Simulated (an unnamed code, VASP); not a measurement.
# Cross-check of PtSeS between VASP and the unnamed code

One calculation is typed for both programs; each brings its own data sets. How far apart do they land? Of the first pair: The structure shown is the start of the unnamed-code relaxation below; VASP solves that cell, so the two are compared at the walk's first step.

Calculated with the unnamed code; plane waves, with VASP 6.6.1 beside it; PBEsol.

### 1. Set-up

The cell holds 3 atoms: 1 Pt, 1 S and 1 Se. Cell: a = 3.650 Å, b = 3.650 Å, c = 30.000 Å, α = 90.0°, β = 90.0°, γ = 120.0°. Vacuum lies along c. The height across the vacuum is the one that the program set for its solve, not the one typed.

### 2. The unnamed code: relaxation, PBEsol

The unnamed code runs on its PAW soft_1 files.

The two programs are compared at the cell with which this relaxation starts, whose forces are those of its first step.

Input file input.yaml:

```yaml
crystal:
  lattice:
    - [3.65, 0.0, 0.0]
    - [-1.825, 3.16099, 0.0]
    - [0.0, 0.0, 20.0]
  atoms:
    - { symbol: Pt, position: [0.0, 0.0, 0.5] }
    - { symbol: S, position: [0.333333, 0.666667, 0.575] }
    - { symbol: Se, position: [0.666667, 0.333333, 0.42] }
  periodic: [true, true, false]
kpoints:
  mp_grid: { grid: [6, 6, 1] }
hamiltonian:
  xc: pbesol
  pseudopotentials: { kind: paw, paw: { folder: soft_1 }, xc_functional: pbe }
scf:
  occupations: { method: gaussian, width: 0.1 }
output:
  forces: true
  stress: true
  eigenvalues: true
relax:
  adjacent_minimum: "off"
  f_tol: 0.05
  max_steps: 80
  cell: { stress_2d_tol: 0.02 }
```

On the command line:

```sh
> dft run input.yaml --threads 4 --pin off --max-ram 16384MiB --backend cpu --events-out ev --progress --plain --runs-dir out
```

Numbers of over 12 decimals in the logs are rounded to 6 here.

Output:

```text
Warning: crystal.periodic: the lattice vector that does not repeat stood 0.000° off the slab's normal, 20.000 Å along it as the deck builds it. The run solves the slab on a vector along the normal, 30.000 Å long, with every atom where it was (on the deck's vector they left 16.90 Å outside them, and the widest stretch free of ions among them is 1.60 Å). A fractional position that the run reports is one of the run's ce [...]
Warning: the atoms were moved onto the symmetric positions of the space group found under crystal.symmetry.tolerance 1.0e-5 (fractional; no operation is sought that the atoms, as they stand in a round, miss by more than twice it, and no atom is moved by as much as it), and the run uses the moved positions. Before a round's move an operation carried an atom to 3.65e-6 Å from where it should land, the largest such dist [...]
The last accepted step is kept in <dir> (removed where the run ends without a failure and the disk answers)
[...]
SCF iter   2: F=—  HF=-18695.601195 eV  |F-HF|=—  |Δ(HF+E_count)|=   6.84e-4  Δρ=8.57e-4  dr2=4.12e-3  ethr=1.34e-5  ⟨swp⟩=2.1  Hψ=250  notcnv=0
SCF iter   3: F=—  HF=-18695.600792 eV  |F-HF|=—  |Δ(HF+E_count)|=   4.03e-4  Δρ=4.55e-4  dr2=1.63e-3  ethr=1.03e-5  ⟨swp⟩=3.0  Hψ=253  notcnv=0
SCF iter   4: F=—  HF=-18695.600769 eV  |F-HF|=—  |Δ(HF+E_count)|=   2.30e-5  Δρ=3.30e-4  dr2=1.37e-3  ethr=4.09e-6  ⟨swp⟩=2.9  Hψ=259  notcnv=0
SCF iter   5: F=—  HF=-18695.600648 eV  |F-HF|=—  |Δ(HF+E_count)|=   1.21e-4  Δρ=1.59e-4  dr2=2.78e-4  ethr=3.43e-6  ⟨swp⟩=1.1  Hψ=179  notcnv=0
SCF iter   6: F=—  HF=-18695.600731 eV  |F-HF|=—  |Δ(HF+E_count)|=   8.26e-5  Δρ=3.62e-5  dr2=4.53e-6  ethr=6.95e-7  ⟨swp⟩=2.7  Hψ=248  notcnv=0
SCF iter   7: F=—  HF=-18695.600732 eV  |F-HF|=—  |Δ(HF+E_count)|=   8.32e-7  Δρ=1.58e-5  dr2=6.97e-7  ethr=1.13e-8  ⟨swp⟩=3.3  Hψ=375  notcnv=0
SCF iter   8: F=-18695.600732 eV  HF=-18695.600732 eV  |F-HF|=6.16e-8  |Δ(HF+E_count)|=   1.84e-8  Δρ=5.03e-6  dr2=1.32e-7  ethr=7.50e-10  ⟨swp⟩=11.7  Hψ=990  notcnv=0
SCF 4 converged in 8 iterations: F = -18695.600732 eV  dr2 = 1.32e-7
relax step   4: F+E_penalty+E_count = -18695.60073162 eV  Δ(F+E_penalty+E_count) = -2.550e-2 eV  max|allowed force component| = 5.739e-2 eV/Å  Δτ_max = 0.0367 Å  P = -0.189 N/m  Ω = 340.180 Å³  energy of the carried Pulay correction = +1.859e-4 eV  fix = [c, alpha, beta]  reactions: c -0.000 N/m  (8 SCF iters, dr2 threshold 3.00e-7 eV, accepted)
[...]
relax step   5: F+E_penalty+E_count = -18695.60098550 eV  Δ(F+E_penalty+E_count) = -2.539e-4 eV  max|allowed force component| = 2.644e-3 eV/Å  Δτ_max = 0.0038 Å  P = -0.007 N/m  Ω = 340.022 Å³  energy of the carried Pulay correction = +1.909e-4 eV  fix = [c, alpha, beta]  reactions: c -0.000 N/m  (6 SCF iters, dr2 threshold 2.06e-7 eV, accepted)
[...]
relax step   6: F+E_penalty+E_count = -18695.60071576 eV  Δ(F+E_penalty+E_count) = +2.697e-4 eV  max|allowed force component| = 2.587e-3 eV/Å  Δτ_max = 0.0000 Å  P = -0.000 N/m  Ω = 340.022 Å³  fix = [c, alpha, beta]  reactions: c -0.000 N/m  stress off target by 2.69e-4 N/m on what of the cell is left free  SCF on the basis re-selected at this cell (its energy is not comparable with the rows above)  (10 SCF iters)
basis re-selected at this cell: Δ(F+E_penalty+E_count) = +2.697e-4 eV, ΔP = +0.007 N/m vs the last step (what re-selecting the basis moved, of the pressure what is left beyond the Pulay correction that the steps carried, after the strain that the cell walked since its last selection, with what the two solves' SCF thresholds leave and, on support functions, any second-order correction that the steps lacked; it is no m [...]
SCF converged after 10 iterations
Free energy (F): -18695.600716 eV
Harris-Foulkes:  -18695.600716 eV  (|F-HF|=5.82e-11)
Internal energy: -18695.600716 eV  (E = F + TS)
E sigma→0 (E₀):  -18695.600716 eV
Fermi energy:    -5.148018 eV
--- Per-component energies (eV) ---
  E_band       = -1334.835806
  E_kinetic    = 811.573828
  E_local      = -85696.094933  (includes V_loc(G=0)·N_el)
  E_nonlocal   = -111.243852
  E_hartree    = 42311.690533
  E_xc         = -403.007346
  E_vxc        = -443.013636  (∫ρ·V_xc dr)
  E_paw        = -12024.474542  (= ΣΔE_a)
  E_vpaw       = -519.439113  (= ΣTr[D̂ρ^β])
  E_aug_tail   = 0.000768  (compensation charges beyond the density's cutoff)
  E_ewald      = 36414.597397
  E_core_change = 1.357432  (= ΣΔE_core)
  E_smearing   = -0.000000  (= −TS)
  E_closure    = -0.000000  (closes the sum)
  Σ components = -18695.600716   (vs F -18695.600716, Δ=0.00e0)
--- Forces (eV/Å), atoms counted from 1 ---
  atom   1  Pt    -0.00000000    -0.00000000    -0.00007737
  atom   2  S     -0.00000000    -0.00000000    -0.00250972
  atom   3  Se     0.00000000     0.00000000     0.00258742
  max |Σ_I F_I| component: 3.30e-7 eV/Å
--- 2D stress c σ (N/m, compression-positive) ---
       -0.000269       0.000000      -0.000000
       -0.000000      -0.000269       0.000000
       -0.000000       0.000000      -0.000000
  P = ½ c Tr σ = -0.0003 N/m
--- Band table (eV; the first three rows and the last of 7) ---
  k-point 0: bands = ["-104.6909", "-58.8128", "-58.8128", "-58.7248", "-53.4370", "-53.4370", "-53.3988", "-53.3988", "-53.3839", "-20.2786", "-18.0813", "-11.5586", "-11.5586", "-11.3122", "-9.0110", "-9.0110", "-7.1952", "-6.5965", "-6.1571", "-6.1571", "-2.8326", "-2.8326", "-1.1530", "-0.4275"]
  k-point 1: bands = ["-104.6908", "-58.8168", "-58.8138", "-58.7244", "-53.4370", "-53.4368", "-53.3989", "-53.3987", "-53.3838", "-19.9543", "-18.1295", "-11.5656", "-11.3668", "-10.9951", "-9.5443", "-9.2057", "-7.9244", "-6.4276", "-6.1691", "-6.0019", "-4.1756", "-3.1910", "-0.4832", "0.2588"]
  k-point 2: bands = ["-104.6907", "-58.8248", "-58.8160", "-58.7236", "-53.4371", "-53.4365", "-53.3990", "-53.3985", "-53.3835", "-19.1804", "-18.2225", "-11.7169", "-11.0665", "-10.8353", "-10.0369", "-9.1410", "-8.3139", "-7.3659", "-6.9192", "-6.5191", "-4.0516", "-3.2394", "-0.7141", "0.7822"]
  k-point 6: bands = ["-104.6906", "-58.8248", "-58.8236", "-58.7230", "-53.4370", "-53.4364", "-53.3992", "-53.3983", "-53.3834", "-18.5454", "-18.1679", "-11.5400", "-11.3210", "-11.1612", "-9.7008", "-9.4306", "-8.7725", "-8.2405", "-7.0483", "-6.7692", "-4.3066", "-3.7987", "0.4712", "2.4599"]
--- Relaxed structure (5 steps of the walk, 5 accepted, 1 SCFs on fresh bases) ---
  F+E_penalty+E_count = -18695.60071576 eV   max|allowed force component| = 2.587e-3 eV/Å   (the final SCF, on the basis selected at the relaxed cell)
  cell:  # Å, volume = 340.0218 Å³
    - [3.617658, 0.0, 0]
    - [-1.808829, 3.132983, 0]
    - [0, 0, 30.0]
  atoms:
    - { symbol: Pt, position: [1.0990821342180623e-19, 0, 0.333695] }
    - { symbol: S, position: [0.333333, 0.666667, 0.373387] }
    - { symbol: Se, position: [0.666667, 0.333333, 0.289585] }
```

The job ended after 11 s (4 threads of Arm Neoverse V2, shared host; peak memory 0.64 GiB).

### 3. VASP: single point, PBEsol, start cell, pair 1

The same cell, functional, mesh and smearing now go to VASP, with its own data sets.

Lines of VASP's logs that name or quote its potential files are left out.

Input file INCAR:

```
SYSTEM = PtSeS
PREC = Accurate
ENCUT = 400
EDIFF = 1E-06
NELM = 120
ISMEAR = 0
SIGMA = 0.1
LREAL = .FALSE.
ALGO = Normal
GGA = PS
NBANDS = 17
LASPH = .TRUE.
LORBIT = 11
LWAVE = .FALSE.
LCHARG = .FALSE.
ISIF = 2
LDIPOL = .TRUE.
IDIPOL = 3
DIPOL = 0.5 0.5 0.332
LVHAR = .TRUE.
GGA_COMPAT = .FALSE.
EFERMI = MIDGAP
NELMDL = -8
KPAR = 2
```

Input file POSCAR:

```
PtSeS
1.0
    3.6499980000      0.0000000000      0.0000000000
   -1.8249990000      3.1609910000      0.0000000000
    0.0000000000      0.0000000000     30.0000000000
Pt S Se
1 1 1
Direct
    0.0000000000      0.0000000000      0.3333333333
    0.3333334388      0.6666668776      0.3833333333
    0.6666667194      0.3333334388      0.2800000000
```

Input file KPOINTS:

```
Automatic mesh
0
Gamma
6 6 1
0 0 0
```

PAW data sets: Pt, S and Se (PBE family, release 64).

On the command line:

```sh
> mpirun -np 2 vasp_std
```

Output:

```text
[banner, memory and clock lines left out]
running    2 mpi-ranks, on    1 nodes
 distrk:  each k-point on    1 cores,    2 groups
 distr:  one band on    1 cores,    1 groups

 POSCAR found type information on POSCAR PtS Se
 POSCAR found :  3 types and       3 ions
|                                                                             |
|               ----> ADVICE to this user running VASP <----                  |
|                                                                             |
|     You enforced a specific xc type in the INCAR file but a different       |
|     [... a line on the potential file left out ...]
|     I HOPE YOU KNOW WHAT YOU ARE DOING!                                     |
|                                                                             |

 LDA part: xc-table for (Slater+PW92), standard interpolation
 POSCAR, INCAR and KPOINTS ok, starting setup
 FFT: planning ... GRIDC
 FFT: planning ... GRID_SOFT
 FFT: planning ... GRID
 WAVECAR not read
 entering main loop
       N       E                     dE             d eps       ncg     rms          rms(c)
DAV:   1     0.156006094572E+03    0.15601E+03   -0.60111E+03   238   0.736E+02
DAV:   2     0.185585392264E+01   -0.15415E+03   -0.14809E+03   400   0.150E+02
DAV:   3    -0.161406485498E+02   -0.17997E+02   -0.17885E+02   313   0.656E+01
DAV:   4    -0.164226302218E+02   -0.28198E+00   -0.28165E+00   291   0.100E+01
DAV:   5    -0.164284325431E+02   -0.58023E-02   -0.58009E-02   339   0.141E+00
DAV:   6    -0.164286610391E+02   -0.22850E-03   -0.22848E-03   312   0.270E-01
DAV:   7    -0.164286733334E+02   -0.12294E-04   -0.12294E-04   354   0.586E-02
DAV:   8    -0.164286737506E+02   -0.41719E-06   -0.41709E-06   275   0.969E-03    0.109E+01
DAV:   9    -0.157901102783E+02    0.63856E+00   -0.59976E+00   302   0.232E+01    0.721E+00
DAV:  10    -0.154195600762E+02    0.37055E+00   -0.43965E+00   311   0.133E+01    0.330E+00
DAV:  11    -0.155437097028E+02   -0.12415E+00   -0.40689E+00   303   0.770E+00    0.243E+00
DAV:  12    -0.153026909903E+02    0.24102E+00   -0.16029E+00   296   0.460E+00    0.604E-01
DAV:  13    -0.153022323682E+02    0.45862E-03   -0.67025E-02   291   0.195E+00    0.341E-01
DAV:  14    -0.153020844814E+02    0.14789E-03   -0.32456E-03   320   0.386E-01    0.257E-01
[...]
DAV:  20    -0.153018553604E+02   -0.37625E-04   -0.11235E-05   270   0.137E-02    0.155E-02
DAV:  21    -0.153018788507E+02   -0.23490E-04   -0.25406E-06   264   0.763E-03    0.705E-03
DAV:  22    -0.153019001400E+02   -0.21289E-04   -0.18649E-06   248   0.824E-03    0.368E-03
DAV:  23    -0.153019110621E+02   -0.10922E-04   -0.23774E-07   248   0.260E-03    0.244E-03
DAV:  24    -0.153019241138E+02   -0.13052E-04   -0.54027E-07   238   0.242E-03    0.206E-03
DAV:  25    -0.153019266185E+02   -0.25047E-05   -0.78301E-08   273   0.162E-03    0.631E-04
DAV:  26    -0.153019302963E+02   -0.36777E-05   -0.14249E-07   240   0.159E-03    0.155E-03
DAV:  27    -0.153019307829E+02   -0.48664E-06   -0.24674E-08   275   0.766E-04
   1 F= -.15301931E+02 E0= -.15301931E+02  d E =-.440903E-14
```

Parts of OUTCAR (step 3):

```text
ion  position               nearest neighbor table
   1  0.000  0.000  0.333-   2 2.59   2 2.59   2 2.59   3 2.65   3 2.65   3 2.65
   2  0.333  0.667  0.383-   1 2.59   1 2.59   1 2.59
   3  0.667  0.333  0.280-   1 2.65   1 2.65   1 2.65

  LATTYP: Found a hexagonal cell.
 ALAT       =     3.6499980000
 C/A-ratio  =     8.2191825859

 Subroutine GETGRP returns: Found  6 space group operations
 (whereof  6 operations were pure point group operations)

The static configuration has the point symmetry C_3v.

 Found      7 irreducible k-points:

   k-points           NKPTS =      7   k-points in BZ     NKDIM =      7   number of bands    NBANDS=     17

   dimension x,y,z NGX =    24 NGY =   24 NGZ =  196
   dimension x,y,z NGXF=    48 NGYF=   48 NGZF=  392

   ENCUT  =  400.0 eV  29.40 Ry    5.42 a.u.   5.95  5.95 48.92*2*pi/ulx,y,z

   NELECT =      22.0000    total number of electrons

 k-points in reciprocal lattice and weights: Automatic mesh
   0.00000000  0.00000000  0.00000000       0.028
   0.16666667  0.00000000  0.00000000       0.167
   0.33333333  0.00000000  0.00000000       0.167
   0.50000000  0.00000000  0.00000000       0.083
   0.16666667  0.16666667  0.00000000       0.167
   0.33333333  0.16666667  0.00000000       0.333
   0.33333333  0.33333333  0.00000000       0.056

 dipolmoment           0.000000      0.000000      0.045489 electrons x Angstroem

 average (electrostatic) potential at core
       1 -77.5346       2 -95.1593       3 -61.9122

 E-fermi :  -3.2881

 k-point     1 :       0.0000    0.0000    0.0000
  band No.  band energies     occupation
    ...
      7      -6.2217      2.00000
      8      -5.5910      2.00000
      9      -4.9933      2.00000
     10      -3.8247      2.00000
     11      -3.8247      2.00000
     12      -1.7372      0.00000
     13      -1.7372      0.00000
     14       0.2095      0.00000
     15       1.4249      0.00000
     16       1.7881      0.00000
    ...

 k-point     2 :       0.1667    0.0000    0.0000
  band No.  band energies     occupation
    ...
      7      -6.3264      2.00000
      8      -5.9087      2.00000
      9      -4.7764      2.00000
     10      -4.1315      2.00000
     11      -3.8403      2.00000
     12      -2.7267      0.00000
     13      -1.9565      0.00000
     14       1.0498      0.00000
     15       1.8518      0.00000
     16       2.2014      0.00000
    ...

 k-point     3 :       0.3333    0.0000    0.0000
  band No.  band energies     occupation
    ...
      7      -6.1189      2.00000
      8      -6.1080      2.00000
      9      -5.5058      2.00000
     10      -4.5356      2.00000
     11      -4.3544      2.00000
     12      -2.5322      0.00000
     13      -2.0473      0.00000
     14       0.7680      0.00000
     15       2.2680      0.00000
     16       2.9614      0.00000
    ...

  Total       -5.8822186     -5.8822187     -8.8729711      0.0000000      0.0000000      0.0000000
  in kB      -27.2279287    -27.2279288    -41.0716841      0.0000000      0.0000000      0.0000000
  external PRESSURE =     -31.8425139 kB  Pullay stress =       0.0000000 kB

  energy-cutoff  :      400.00
  volume of cell :      346.13
      direct lattice vectors                 reciprocal lattice vectors
     3.649998000  0.000000000  0.000000000     0.273972753  0.158178242  0.000000000
    -1.824999000  3.160991000  0.000000000     0.000000000  0.316356484  0.000000000
     0.000000000  0.000000000 30.000000000     0.000000000  0.000000000  0.033333333

 POSITION                                       TOTAL-FORCE (eV/Angst)
 -----------------------------------------------------------------------------------
      0.00000      0.00000     10.00000         0.000000     -0.000000      0.209827
     -0.00000      2.10733     11.50000        -0.000000      0.000000     -2.963099
      1.82500      1.05366      8.40000        -0.000000     -0.000000      2.753272
 -----------------------------------------------------------------------------------
    total drift:                               -0.000000     -0.000468     -0.000392

  FREE ENERGIE OF THE ION-ELECTRON SYSTEM (eV)
  ---------------------------------------------------
  free  energy   TOTEN  =       -15.3019307829 eV

  energy  without entropy=      -15.3019307829  energy(sigma->0) =      -15.30193078

 vacuum level on the upper side and lower side of the slab         2.247         1.534

 total charge
# of ion       s       p       d       tot
------------------------------------------
    1        0.582   0.502   7.878   8.961
    2        1.366   2.154   0.000   3.520
    3        1.485   2.163   0.036   3.685
--------------------------------------------------
tot          3.433   4.819   7.914  16.166

[... 3 further parts left out ...]
```

The run ends at a pressure of -3.18 GPa, with forces up to 3.0 eV/Å.

### 4. Side by side

Known differences besides the potentials themselves: the unnamed code cuts the interaction across the vacuum, VASP repeats the sheet with a dipole correction (LDIPOL); the data sets hold 40 valence electrons in the unnamed code (on its PAW soft_1 files) and 22 in VASP; the unnamed code makes its cores anew for this functional, VASP keeps those of its PBE data sets; the unnamed code takes its cutoff from its data sets, VASP runs at 400 eV. Total energies have different zeros and are not compared.

Forces (eV/Å; atoms numbered as in POSCAR):

| atom | unnamed code x, y, z | VASP x, y, z |
| --- | --- | --- |
| Pt1 | 0.000, 0.000, 0.199 | 0.000, 0.000, 0.210 |
| S2 | 0.000, 0.000, -2.951 | 0.000, 0.000, -2.963 |
| Se3 | 0.000, 0.000, 2.752 | 0.000, 0.000, 2.753 |

The forces differ by 5.3 meV/Å r.m.s., which is 0.4 % of the r.m.s. force of 1.350 eV/Å (both taken over all components). Where the cell holds vacuum, a pressure given here is an average over it and none of the material.

### 5. The unnamed code: relaxation, PBEsol

This run makes the geometry at which the two programs are then compared.

The structure compared here is the end of the unnamed-code relaxation.

This is the run of step 2 again, met here at its other cell.

### 6. VASP: single point, PBEsol, relaxed cell, pair 2

The same cell, functional, mesh and smearing now go to VASP, with its own data sets.

INCAR is that of step 3.

Input file POSCAR:

```
PtSeS
1.0
    3.6176575440      0.0000000000      0.0000000000
   -1.8088287720      3.1329833353      0.0000000000
    0.0000000000      0.0000000000     30.0000000000
Pt S Se
1 1 1
Direct
    0.0000000000      0.0000000000      0.3336946705
    0.3333333333      0.6666666667      0.3733870148
    0.6666666667      0.3333333333      0.2895849814
```

KPOINTS is that of step 3.

On the command line:

```sh
> mpirun -np 2 vasp_std
```

Output:

```text
[banner, memory and clock lines left out]
running    2 mpi-ranks, on    1 nodes
[...]
[... a notice as in an earlier step ...]

 LDA part: xc-table for (Slater+PW92), standard interpolation
 POSCAR, INCAR and KPOINTS ok, starting setup
[...]
entering main loop
       N       E                     dE             d eps       ncg     rms          rms(c)
DAV:   1     0.168932814908E+03    0.16893E+03   -0.60602E+03   238   0.741E+02
DAV:   2     0.266133814973E+01   -0.16627E+03   -0.15336E+03   374   0.157E+02
DAV:   3    -0.171129311031E+02   -0.19774E+02   -0.19663E+02   302   0.695E+01
DAV:   4    -0.174656505947E+02   -0.35272E+00   -0.35208E+00   330   0.110E+01
[...]
DAV:  23    -0.163065201105E+02   -0.26018E-05   -0.71022E-08   250   0.943E-04    0.653E-04
DAV:  24    -0.163065218336E+02   -0.17231E-05   -0.42056E-08   256   0.724E-04    0.450E-04
DAV:  25    -0.163065226410E+02   -0.80738E-06   -0.19277E-08   257   0.520E-04
   1 F= -.16306523E+02 E0= -.16306523E+02  d E =-.975974E-33
```

OUTCAR, selected parts (step 6):

```text
  Total       -0.0453432     -0.0453432     -0.0361771     -0.0000000      0.0000000      0.0000000
  in kB       -0.2136566     -0.2136566     -0.1704661     -0.0000000      0.0000000      0.0000000
  external PRESSURE =      -0.1992598 kB  Pullay stress =       0.0000000 kB

 POSITION                                       TOTAL-FORCE (eV/Angst)
 -----------------------------------------------------------------------------------
      0.00000      0.00000     10.01084         0.000000     -0.000000      0.023637
     -0.00000      2.08866     11.20161        -0.000000      0.000000     -0.016953
      1.80883      1.04433      8.68755        -0.000000      0.000000     -0.006684
 -----------------------------------------------------------------------------------
    total drift:                               -0.000000     -0.000000     -0.000639

  FREE ENERGIE OF THE ION-ELECTRON SYSTEM (eV)
  ---------------------------------------------------
  free  energy   TOTEN  =       -16.3065226410 eV

  energy  without entropy=      -16.3065226410  energy(sigma->0) =      -16.30652264

[... 1 part as in an earlier step ...]

[... 2 further parts left out ...]
[key lines of the parts left out:]
E-fermi :  -3.1730
```

The run ends at a pressure of -0.02 GPa, with forces up to 0.024 eV/Å.

(Part 1 of 2 ends here.)

[Lines on the potential files, build, host, timing and source positions are cut from VASP's logs without a mark.]

[Logs are printed without paths, hosts, clocks, repeated set-up lines and the standing remarks that a program may print on its own settings, such as how far it seeks lower states.]

[Hosts, paths, dates, database ids (printed as entryN), source tags and the programs' standing remarks are cut or masked in the printed files.]

[VASP runs that did not converge can be left out without a line of their own.]
